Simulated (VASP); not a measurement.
VASP ran on this input.

POSCAR:
```
HfO2
1
    0.0000000000     2.5400000000     2.5400000000
    2.5400000000     0.0000000000     2.5400000000
    2.5400000000     2.5400000000     0.0000000000
Hf O
1 2
Direct
 -0.0137795276   0.0137795276   0.0334645669
  0.2500000000   0.2500000000   0.2500000000
  0.7500000000   0.7500000000   0.7500000000
```

INCAR:
```
SYSTEM = HfO2
PREC = Accurate
ENCUT = 520
EDIFF = 1E-3
NELM = 100
ALGO = Normal
LREAL = .FALSE.
LASPH = .TRUE.
ISMEAR = 0
SIGMA = 0.05
GGA = PE
LMAXMIX = 6
LWAVE = .FALSE.
LCHARG = .FALSE.
ISIF = 3
IBRION = 2
NSW = 40
EDIFFG = -0.001
```

File KPOINTS:
```
Automatic mesh
0
Gamma
7 7 7
0 0 0
```

POTCAR, in this order: Hf_pv O (PBE.64 set). Program: vasp_std.

The resulting files:

### standard output
```
...
DAV:   2    -0.302484679437E+02    0.85627E-04   -0.36078E-04  3042   0.153E-01
  33 F= -.30248468E+02 E0= -.30248468E+02  d E =-.166544E-04
 curvature:  -1.14 expect dE=-0.572E-04 dE for cont linesearch -0.291E-04
 ZBRENT: increasing intervall
 opt :   3.6559  next Energy=   -30.248514 (dE=-0.632E-04)
 bond charge predicted
       N       E                     dE             d eps       ncg     rms          rms(c)
DAV:   1    -0.302487313902E+02   -0.17782E-03   -0.21447E-02  3000   0.140E+00    0.361E-01
DAV:   2    -0.302483588908E+02    0.37250E-03   -0.15062E-03  4232   0.312E-01
  34 F= -.30248359E+02 E0= -.30248359E+02  d E =0.923986E-04
 curvature:  -1.82 expect dE=-0.268E-03 dE for cont linesearch -0.219E-06
 trial: gam= 4.83005 g(F)=  0.101E-04 g(S)=  0.137E-03 ort = 0.191E-05 (trialstep = 0.355E-01)
 search vector abs. value=  0.867E-03
 bond charge predicted
       N       E                     dE             d eps       ncg     rms          rms(c)
DAV:   1    -0.302482779831E+02    0.45341E-03   -0.15508E-04  2256   0.115E-01    0.830E-02
DAV:   2    -0.302482579544E+02    0.20029E-04   -0.27893E-05  1703   0.481E-02
  35 F= -.30248258E+02 E0= -.30248258E+02  d E =0.100936E-03
 trial-energy change:    0.000101  1 .order    0.000002   -0.000006    0.000010
 step:   0.0124(harm=  0.0124)  dis= 0.00001  next Energy=   -30.248360 (dE=-0.970E-06)
 bond charge predicted
       N       E                     dE             d eps       ncg     rms          rms(c)
DAV:   1    -0.302482640861E+02    0.13897E-04   -0.11572E-04  1808   0.105E-01    0.203E-02
DAV:   2    -0.302482640145E+02    0.71588E-07   -0.10052E-05  1605   0.296E-02
  36 F= -.30248264E+02 E0= -.30248264E+02  d E =0.948763E-04
 curvature:  -0.03 expect dE=-0.395E-04 dE for cont linesearch -0.104E-04
 ZBRENT: interpolating
 opt :   0.0029  next Energy=   -30.248359 (dE=-0.227E-06)
 bond charge predicted
       N       E                     dE             d eps       ncg     rms          rms(c)
DAV:   1    -0.302482689881E+02   -0.49021E-05   -0.11134E-05  1535   0.320E-02    0.922E-03
DAV:   2    -0.302482689069E+02    0.81214E-07   -0.10550E-06  1507   0.978E-03
  37 F= -.30248269E+02 E0= -.30248269E+02  d E =0.899839E-04
 curvature:  -0.00 expect dE=-0.812E-06 dE for cont linesearch -0.214E-06
 ZBRENT: interpolating
 opt :   0.0007  next Energy=   -30.248359 (dE=-0.543E-07)
 bond charge predicted
       N       E                     dE             d eps       ncg     rms          rms(c)
DAV:   1    -0.302482699939E+02   -0.10058E-05   -0.64075E-07  1500   0.751E-03    0.151E-03
DAV:   2    -0.302482699909E+02    0.29800E-08   -0.83546E-08  1500   0.250E-03
  38 F= -.30248270E+02 E0= -.30248270E+02  d E =0.888999E-04
 curvature:  -0.00 expect dE=-0.197E-06 dE for cont linesearch -0.510E-07
 ZBRENT: interpolating
 opt :   0.0002  next Energy=   -30.248359 (dE=-0.133E-07)
 bond charge predicted
       N       E                     dE             d eps       ncg     rms          rms(c)
DAV:   1    -0.302482702445E+02   -0.25057E-06   -0.45834E-08  1500   0.189E-03    0.660E-04
DAV:   2    -0.302482702428E+02    0.16303E-08   -0.83395E-09  1500   0.709E-04
  39 F= -.30248270E+02 E0= -.30248270E+02  d E =0.886479E-04
 curvature:  -0.00 expect dE=-0.508E-07 dE for cont linesearch -0.131E-07
 ZBRENT: interpolating
 opt :   0.0000  next Energy=   -30.248359 (dE=-0.327E-08)
 bond charge predicted
       N       E                     dE             d eps       ncg     rms          rms(c)
DAV:   1    -0.302482703028E+02   -0.58370E-07   -0.38549E-09  1500   0.507E-04    0.252E-04
DAV:   2    -0.302482703019E+02    0.91450E-09   -0.92786E-10  1500   0.212E-04
  40 F= -.30248270E+02 E0= -.30248270E+02  d E =0.885888E-04
 curvature:  -0.00 expect dE=-0.126E-07 dE for cont linesearch -0.325E-08
 ZBRENT: interpolating
 opt :   0.0000  next Energy=   -30.248359 (dE=-0.804E-09)
```

OUTCAR:
```
------------------------ aborting loop because EDIFF is reached ----------------------------------------
  FORCE on cell =-STRESS in cart. coord.  units (eV):
  Direction    XX          YY          ZZ          XY          YZ          ZX
  --------------------------------------------------------------------------------------
  Total        0.1517642      0.1409505      0.1430539     -0.0000660      0.0000000      0.0000000
  in kB        7.4733517      6.9408492      7.0444247     -0.0032510      0.0000000      0.0000000
  external PRESSURE =       7.1528752 kB  Pullay stress =       0.0000000 kB
  volume of cell :       32.54
      direct lattice vectors                 reciprocal lattice vectors
     0.000370714  2.533952133  2.533890963    -0.197371956  0.197349098  0.197324986
     2.533659791  0.000371875  2.533890963     0.197371956 -0.197349098  0.197324986
     2.534030505  2.534324009  0.000000000     0.197314033  0.197291356 -0.197324986
 POSITION                                       TOTAL-FORCE (eV/Angst)
 -----------------------------------------------------------------------------------
      0.04050      2.55085      2.53389        -0.001789     -0.001792     -0.000000
      1.30680      1.28366      1.26656         0.000895      0.000896      0.005471
      3.84083      3.81799      3.80122         0.000895      0.000896     -0.005471
 -----------------------------------------------------------------------------------
    total drift:                                0.000008     -0.000429      0.000001
  FREE ENERGIE OF THE ION-ELECTRON SYSTEM (eV)
  ---------------------------------------------------
  free  energy   TOTEN  =       -30.2482703019 eV

  energy  without entropy=      -30.2482703019  energy(sigma->0) =      -30.24827030
```
(Selected blocks of OUTCAR.)

From input and log, find the fault in this run and mend it.

The cause: EDIFF is too loose for the force threshold. Convergence was not reached. Against the sound run, the energy per atom (σ→0) stays essentially unchanged; the pressure increases by 0.72 GPa; the largest force goes up by 0.005 eV/Å; the band gap rises by 0.01 eV; the volume drops by 0.3 %. To mend it, set EDIFF = 1E-7.

The mended run (PBE GGA, plane waves, VASP's PBE PAW potentials (set 64)) converges, and its OSZICAR ends with
```
  21 F= -.30248475E+02 E0= -.30248475E+02  d E =-.127914E-06
```

The compound is HfO2 in the fluorite structure, the high-temperature cubic form, which is unstable at 0 K; the monoclinic form is the stable one. In the starting cell atoms are displaced from their ideal sites.
